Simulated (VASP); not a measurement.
# A VASP study of GdPIr (vdW-DF-cx): structure first, properties next

What structure does GdPIr take at this level, and what are its properties? The steps: rough relaxation of the start cell, relaxing cell and atoms (vdW-DF-cx), density, ELF and potential (vdW-DF-cx), band structure (vdW-DF-cx), total and projected DOS (vdW-DF-cx), optical spectrum (vdW-DF-cx), bands along the symmetry lines (vdW-DF-cx + SOC) and bands along the symmetry lines (TB-mBJ). The cell is invented: it takes the structure of a Materials Project entry for GdPPt (space group 187 there), with some of its atoms replaced by other elements, volume scaled by an estimate. It may not be a known or stable phase.

Calculated with VASP 6.6.1; vdW-DF-cx, spin-polarised from a ferromagnetic start; plane waves and PAW (Ir, Gd, P), in the first sound run; inputs show where later runs differ.

## Step 1: Starting point

Before any relaxation, the start is as follows. The structure is hexagonal, space group P-6m2 (No. 187). Conventional cell: a = 4.083 Å, b = 4.083 Å, c = 3.922 Å, α = 90.00°, β = 90.00°, γ = 120.00°. Nearest to Ir lie 3 P at 2.36 Å and 6 Gd at 3.07 Å. Nearest to Gd lie 6 P at 3.07 Å and 6 Ir at 3.07 Å. Nearest to P lie 3 Ir at 2.36 Å and 6 Gd at 3.07 Å. It derives from GdPPt. it takes the structure of a Materials Project entry for GdPPt (space group 187 there), with some of its atoms replaced by other elements, volume scaled by an estimate. Farther neighbours are not listed.

Coordinates:

```xyz
3
Lattice="4.0827 0.0000 0.0000 -2.0413 3.5357 0.0000 0.0000 0.0000 3.9219" Properties=species:S:1:pos:R:3 pbc="T T T"
Ir    0.0000    2.3571    1.9609
Gd    0.0000    0.0000    0.0000
P     2.0413    1.1786    1.9609
```

## Step 2: Rough relaxation of the start cell

The start is only an estimate, so a cheap relaxation brings it near a minimum before any careful run. vdW-DF-cx takes its exchange from the same plasmon model as its correlation. LUSE_VDW switches on a nonlocal correlation term for dispersion.

INCAR

```
SYSTEM = GdPIr
PREC = Normal
ENCUT = 450
EDIFF = 1E-05
NELM = 60
ISMEAR = -1
SIGMA = 0.05
LREAL = .FALSE.
ALGO = Fast
GGA = CX
AGGAC = 0
LUSE_VDW = .TRUE.
LASPH = .TRUE.
NBANDS = 23
ISPIN = 2
MAGMOM = 0.6 7 0
LMAXMIX = 6
LORBIT = 11
LWAVE = .FALSE.
LCHARG = .FALSE.
IBRION = 2
NSW = 40
ISIF = 3
EDIFFG = -0.04
```

POSCAR

```
GdPIr
1.0
    4.0826750000      0.0000000000      0.0000000000
   -2.0413370000      3.5357000000      0.0000000000
    0.0000000000      0.0000000000      3.9218540000
Ir Gd P
1 1 1
Direct
    0.3333333300      0.6666666700      0.5000000000
    0.0000000000      0.0000000000      0.0000000000
    0.6666666700      0.3333333300      0.5000000000
```

KPOINTS

```
Automatic mesh
0
Gamma
5 5 4
0 0 0
```

The projector-augmented-wave data sets are Ir, Gd and P (PBE family, release 64).

Run with:

```bash
$ mpirun -np 1 vasp_std
```

The program printed:

```text
[banner, memory and clock lines left out]
running    1 mpi-ranks, on    1 nodes
[...]
|                                                                             |
|               ----> ADVICE to this user running VASP <----                  |
|                                                                             |
|     You have switched on vdW-DFT.                                           |
|     This routine was written and supplied by Jiri Klimes. We recommend      |
|     that you carefully read and cite the following publications:            |
|       J. Klimes, D.R. Bowler, A. Michelides                                 |
|          J. Phys.: Cond Matt. 22 022201 (2010)                              |
|       J. Klimes, D.R. Bowler, A. Michelides                                 |
|          Phys. Rev. B. 83, 195131 (2011)                                    |
|     and references therein.                                                 |
|                                                                             |

|                                                                             |
|               ----> ADVICE to this user running VASP <----                  |
|                                                                             |
|     You enforced a specific xc type in the INCAR file but a different       |
|     [... a line on the potential file left out ...]
|     I HOPE YOU KNOW WHAT YOU ARE DOING!                                     |
|                                                                             |

 LDA part: xc-table for (Slater+PW92), standard interpolation
 POSCAR, INCAR and KPOINTS ok, starting setup
[...]
entering main loop
       N       E                     dE             d eps       ncg     rms          rms(c)
DAV:   1     0.182719609880E+03    0.18272E+03   -0.11355E+04  1981   0.592E+03
DAV:   2     0.952189763501E+01   -0.17320E+03   -0.14831E+03  1925   0.530E+02
DAV:   3    -0.176434365194E+02   -0.27165E+02   -0.26231E+02  2122   0.144E+02
DAV:   4    -0.202600602002E+02   -0.26166E+01   -0.25955E+01  2687   0.346E+01
[...]
RMM:  19    -0.222209151976E+02    0.19689E-02    0.65982E-03  2033   0.142E+00    0.106E+01
RMM:  20    -0.222188156152E+02    0.20996E-02    0.10326E-02  2052   0.146E+00    0.125E+01
RMM:  21    -0.222152212912E+02    0.35943E-02    0.15430E-02  1988   0.144E+00    0.133E+01
WARNING in EDDRMM: call to ZHEGV failed, returncode =   8  4     15
RMM:  22    -0.222109374719E+02    0.42838E-02    0.20078E-02  2015   0.148E+00    0.150E+01
RMM:  23    -0.222050871068E+02    0.58504E-02    0.26246E-02  1944   0.155E+00    0.169E+01
RMM:  24    -0.221977815209E+02    0.73056E-02    0.31299E-02  1901   0.163E+00    0.193E+01
RMM:  25    -0.221888698886E+02    0.89116E-02    0.34328E-02  1842   0.174E+00    0.223E+01
[...]
RMM:  51    -0.220178786927E+02    0.95873E-02   -0.37447E-01  1711   0.422E+00    0.928E+01
RMM:  52    -0.220119936250E+02    0.58851E-02   -0.42765E-01  1604   0.423E+00    0.947E+01
RMM:  53    -0.220091511937E+02    0.28424E-02   -0.46968E-01  1270   0.429E+00    0.965E+01
WARNING in EDDRMM: call to ZHEGV failed, returncode =   6  3     11
RMM:  54    -0.220039087188E+02    0.52425E-02   -0.45513E-01  1213   0.444E+00    0.983E+01
RMM:  55    -0.219995983690E+02    0.43103E-02   -0.47075E-01  1161   0.456E+00    0.101E+02
RMM:  56    -0.219935715407E+02    0.60268E-02   -0.47304E-01  1964   0.475E+00    0.101E+02
RMM:  57    -0.219858374336E+02    0.77341E-02   -0.45432E-01  1532   0.471E+00    0.105E+02
RMM:  58    -0.219809577937E+02    0.48796E-02   -0.50889E-01  1505   0.492E+00    0.106E+02
RMM:  59    -0.219844684301E+02   -0.35106E-02   -0.60198E-01  1613   0.483E+00    0.104E+02
RMM:  60    -0.219664186045E+02    0.18050E-01   -0.36312E-01  1735   0.485E+00
|                                                                             |
|           W    W    AA    RRRRR   N    N  II  N    N   GGGG   !!!           |
|           W    W   A  A   R    R  NN   N  II  NN   N  G    G  !!!           |
|           W    W  A    A  R    R  N N  N  II  N N  N  G       !!!           |
|           W WW W  AAAAAA  RRRRR   N  N N  II  N  N N  G  GGG   !            |
|           WW  WW  A    A  R   R   N   NN  II  N   NN  G    G                |
|           W    W  A    A  R    R  N    N  II  N    N   GGGG   !!!           |
|                                                                             |
|     The electronic self-consistency was not achieved in the given           |
|     number of steps (NELM). The forces and other quantities evaluated       |
|     might not be reliable so examine the results carefully. If you find     |
|     spurious results, we suggest increasing NELM, if you were close to      |
|     convergence or switching to a different ALGO or adjusting the           |
|     density mixing parameters otherwise.                                    |
|                                                                             |

   1 F= -.21966419E+02 E0= -.21960058E+02  d E =-.219664E+02  mag=     6.9684
[...]
|     The electronic self-consistency was not achieved in the given           |
[... from here on, the cycles between the ionic steps are left out ...]
   2 F= -.22040941E+02 E0= -.22034778E+02  d E =-.745223E-01  mag=     6.9649
[...]
|     The electronic self-consistency was not achieved in the given           |
   3 F= -.21818707E+02 E0= -.21811349E+02  d E =0.147711E+00  mag=     6.9631
   4 F= -.22043120E+02 E0= -.22036844E+02  d E =-.767013E-01  mag=     6.9667
   5 F= -.21964173E+02 E0= -.21957878E+02  d E =0.224585E-02  mag=     6.9668
   6 F= -.22004593E+02 E0= -.21998281E+02  d E =-.381748E-01  mag=     6.9673
   7 F= -.22064736E+02 E0= -.22058420E+02  d E =-.983178E-01  mag=     6.9672
   8 F= -.22088883E+02 E0= -.22082565E+02  d E =-.122464E+00  mag=     6.9673
   9 F= -.22072552E+02 E0= -.22066230E+02  d E =-.106134E+00  mag=     6.9676
  10 F= -.21865787E+02 E0= -.21859289E+02  d E =0.206765E+00  mag=     6.9734
  11 F= -.21943535E+02 E0= -.21937143E+02  d E =0.129018E+00  mag=     6.9687
  12 F= -.22090108E+02 E0= -.22083692E+02  d E =-.175550E-01  mag=     6.9696
[...]
reached required accuracy - stopping structural energy minimisation
```

It took 17 min on 1 MPI rank of AMD EPYC 9R45, shared host; peak memory 0.28 GiB.

Lines that name or quote the potential files are left out of all logs, and their timing lines are given in words.

Parts of OUTCAR (step 2):

```text
 spin component 1
 k-point     1 :       0.0000    0.0000    0.0000
  band No.  band energies     occupation
    ...
     14       2.4997      1.00000
     15       2.6552      1.00000
     16       4.3830      1.00000
     17       4.3830      1.00000
     18       5.1555      1.00000
     19       6.4770      0.13635
     20      15.8703      0.00000
     21      35.1478      0.00000
     22      38.1647      0.00000
     23      42.5427      0.00000

 k-point     2 :       0.2000    0.0000    0.0000
  band No.  band energies     occupation
    ...
     15       2.8868      1.00000
     16       4.0567      1.00000
     17       4.1487      1.00000
     18       5.5097      1.00000
     19       5.7805      0.99999
     20       8.0444      0.00000
     21      23.8376      0.00000
     22      34.9546      0.00000
     23      37.0503      0.00000

Total vdW correction in eV:      4.7351214

  Total       -0.0867190     -0.0867190      0.1181561     -0.0000000      0.0000000      0.0000000
  in kB       -2.4691396     -2.4691392      3.3642453     -0.0000003      0.0000000      0.0000000
  external PRESSURE =      -0.5246779 kB  Pullay stress =       0.0000000 kB

 POSITION                                       TOTAL-FORCE (eV/Angst)
 -----------------------------------------------------------------------------------
      0.00000      2.35166      1.95816         0.000000      0.000000      0.000000
     -2.03660      3.52749     -0.00000        -0.000000     -0.000000      0.000000
      2.03660      1.17583      1.95816         0.000000     -0.000000      0.000000
 -----------------------------------------------------------------------------------
    total drift:                               -0.000005      0.000000     -0.000000

  FREE ENERGIE OF THE ION-ELECTRON SYSTEM (eV)
  ---------------------------------------------------
  free  energy   TOTEN  =       -22.0901075222 eV

  energy  without entropy=      -22.0772757361  energy(sigma->0) =      -22.08369163

Total vdW correction in eV:      4.7347794

 reached required accuracy - stopping structural energy minimisation

 magnetization (x)
# of ion       s       p       d       f       tot
--------------------------------------------------
    1       -0.007   0.015  -0.015   0.000  -0.006
    2       -0.003  -0.071   0.062   6.762   6.750
    3       -0.004  -0.016   0.000   0.000  -0.020
--------------------------------------------------
tot         -0.014  -0.071   0.047   6.762   6.724

[... 24 further parts left out ...]
[key lines of the parts left out:]
E-fermi :   6.3847
```

The electronic loop ended without reaching EDIFF, so its numbers are not used.

The next step goes on from the cell that it reached.

(Part 1 of 6 ends here.)

[Lines on the potential files, build, host, timing and source positions are cut from VASP's logs without a mark.]

[Logs are printed without paths, hosts, clocks, repeated set-up lines and the standing remarks that a program may print on its own settings, such as how far it seeks lower states.]

[Hosts, paths, dates, database ids (printed as entryN), source tags and the programs' standing remarks are cut or masked in the printed files.]

[A measured line is paired with the nearest computed mode of its activity, which favours agreement.]

[In band tables of VASP the shares of atoms and orbitals are scaled to a sum of 1 inside the atoms' spheres.]
